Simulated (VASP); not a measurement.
Data:

```yaml
crystal:
  lattice:
    - [1.47336, -2.55194, 0.00000]
    - [1.47336, 2.55194, 0.00000]
    - [0.00000, 0.00000, 3.19184]
  atoms:
    - { symbol: Al, position: [0.00000, 0.00000, 0.00000] }
    - { symbol: B, position: [0.33333, 0.66667, 0.50000] }
    - { symbol: B, position: [0.66667, 0.33333, 0.50000] }
```

These are PBE GGA, VASP's PBE PAW potentials (set 64) (plane waves; VASP) values and carry that method's errors. Settings: 600 eV cut-off, 12×12×8 Γ-centred mesh, first-order Methfessel-Paxton smearing of 0.10 eV, potentials Al B.

### Question
What does the run give for the energy per atom (σ→0), pressure, band gap (on the k-mesh) with the smallest direct gap where there is one?

### Answer

```yaml
band gap (on the k-mesh): none (metal, semimetal or under 0.01 eV)
energy per atom (σ→0): -553.4 kJ/mol-atom
pressure: 15.00 GPa
```

The absolute energy has meaning only against runs of the same code, potentials and settings.

The compound is AlB2 in the AlB2 type structure. It was relaxed first under an external pressure of 15 GPa. The electron count is odd and the run is not spin-polarised, which forces a metal.
